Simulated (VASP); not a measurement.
Calculation: PBE GGA, VASP's PBE PAW potentials (set 64) (plane waves; VASP).

The input files of a VASP run:

**POSCAR**
```
Sn
1
    0.0000000000     3.3093900000     3.3093900000
    3.3093900000     0.0000000000     3.3093900000
    3.3093900000     3.3093900000     0.0000000000
Sn
2
Direct
  0.0000000000   0.0000000000   0.0000000000
  0.2500000000   0.2500000000   0.2500000000
```

### KPOINTS
```
kpoints
0
G
  8 8 8
```

**INCAR**
```
SYSTEM = Sn
PREC = Accurate; ENCUT = 400; LREAL = F
LASPH = T
EDIFF = 1E-6; NELM = 100; ALGO = Normal
LMAXMIX = 4
ISMEAR = 0; SIGMA = 0.05
GGA = PE
ISIF = 2
LWAVE = F; LCHARG = F
```

POTCAR, in this order: Sn_d (PBE.64 set). Program: vasp_std.

Output of the run:

### OUTCAR
```
 ion  position               nearest neighbor table
   1  0.000  0.000  0.000-   2 2.87   2 2.87   2 2.87   2 2.87
   2  0.250  0.250  0.250-   1 2.87   1 2.87   1 2.87   1 2.87
  LATTYP: Found a face centered cubic cell.
 ALAT       =     6.6187800000
 Subroutine PRICEL returns:
 Original cell was already a primitive cell.
 Subroutine GETGRP returns: Found 48 space group operations
The static configuration has the point symmetry T_d .
 The point group associated with its full space group is O_h .
The dynamic configuration has the point symmetry T_d .
 Subroutine INISYM returns: Found 48 space group operations
 Subroutine IBZKPT returns following result:
 Found     29 irreducible k-points:

 Following reciprocal coordinates:
            Coordinates               Weight
  0.000000  0.000000  0.000000      1.000000
  0.125000  0.000000  0.000000      8.000000
  0.250000  0.000000  0.000000      8.000000
  0.375000  0.000000  0.000000      8.000000
  0.500000  0.000000  0.000000      4.000000
  0.125000  0.125000  0.000000      6.000000
  0.250000  0.125000  0.000000     24.000000
  0.375000  0.125000  0.000000     24.000000
  0.500000  0.125000  0.000000     24.000000
 -0.375000  0.125000  0.000000     24.000000
 -0.250000  0.125000  0.000000     24.000000
 -0.125000  0.125000  0.000000     12.000000
  0.250000  0.250000  0.000000      6.000000
  0.375000  0.250000  0.000000     24.000000
  0.500000  0.250000  0.000000     24.000000
 -0.375000  0.250000  0.000000     24.000000
 -0.250000  0.250000  0.000000     12.000000
  0.375000  0.375000  0.000000      6.000000
  0.500000  0.375000  0.000000     24.000000
 -0.375000  0.375000  0.000000     12.000000
  0.500000  0.500000  0.000000      3.000000
  0.375000  0.250000  0.125000     24.000000
  0.500000  0.250000  0.125000     48.000000
...
```

File OSZICAR:
```
       N       E                     dE             d eps       ncg     rms          rms(c)
DAV:   1     0.190358902588E+03    0.19036E+03   -0.13188E+04  1044   0.187E+03
DAV:   2     0.102181406039E+02   -0.18014E+03   -0.17810E+03  1048   0.397E+02
DAV:   3    -0.717970737886E+01   -0.17398E+02   -0.17312E+02  1172   0.137E+02
DAV:   4    -0.771022583593E+01   -0.53052E+00   -0.52967E+00  1168   0.266E+01
DAV:   5    -0.772963597623E+01   -0.19410E-01   -0.19410E-01  1418   0.454E+00    0.297E+00
DAV:   6    -0.769604780265E+01    0.33588E-01   -0.26452E-02  1266   0.231E+00    0.175E+00
DAV:   7    -0.767988921685E+01    0.16159E-01   -0.46221E-02  1106   0.248E+00    0.167E-01
DAV:   8    -0.768159091418E+01   -0.17017E-02   -0.52803E-03  1108   0.953E-01    0.574E-02
DAV:   9    -0.768204060885E+01   -0.44969E-03   -0.67499E-04  1282   0.176E-01    0.184E-02
DAV:  10    -0.768205171709E+01   -0.11108E-04   -0.32215E-05  1174   0.506E-02    0.566E-03
DAV:  11    -0.768205641567E+01   -0.46986E-05   -0.78693E-06   846   0.176E-02    0.149E-03
DAV:  12    -0.768205657422E+01   -0.15855E-06   -0.20489E-07   674   0.610E-03
   1 F= -.76820566E+01 E0= -.76818613E+01  d E =-.390599E-03
```

File OUTCAR:
```
------------------------ aborting loop because EDIFF is reached ----------------------------------------
  FORCE on cell =-STRESS in cart. coord.  units (eV):
  Direction    XX          YY          ZZ          XY          YZ          ZX
  --------------------------------------------------------------------------------------
  Total        0.2380897      0.2380897      0.2380897      0.0000000      0.0000000     -0.0000000
  in kB        5.2623207      5.2623207      5.2623207      0.0000000      0.0000000     -0.0000000
  external PRESSURE =       5.2623207 kB  Pullay stress =       0.0000000 kB
  volume of cell :       72.49
      direct lattice vectors                 reciprocal lattice vectors
     0.000000000  3.309390000  3.309390000    -0.151085245  0.151085245  0.151085245
     3.309390000  0.000000000  3.309390000     0.151085245 -0.151085245  0.151085245
     3.309390000  3.309390000  0.000000000     0.151085245  0.151085245 -0.151085245
 POSITION                                       TOTAL-FORCE (eV/Angst)
 -----------------------------------------------------------------------------------
      0.00000      0.00000      0.00000        -0.000000      0.000000     -0.000000
      1.65470      1.65470      1.65470         0.000000     -0.000000      0.000000
 -----------------------------------------------------------------------------------
    total drift:                               -0.000000      0.000000      0.000000
  FREE ENERGIE OF THE ION-ELECTRON SYSTEM (eV)
  ---------------------------------------------------
  free  energy   TOTEN  =        -7.6820565742 eV

  energy  without entropy=       -7.6816659749  energy(sigma->0) =       -7.68186127
```
(Selected blocks of OUTCAR.)

The compound is Sn in the diamond structure, grey tin, stable below 13 °C. The cell was not relaxed at this level. The run is one of a series of settings (KPOINTS 8×8×8 Γ-centred mesh against the base run), some of them coarse on purpose.
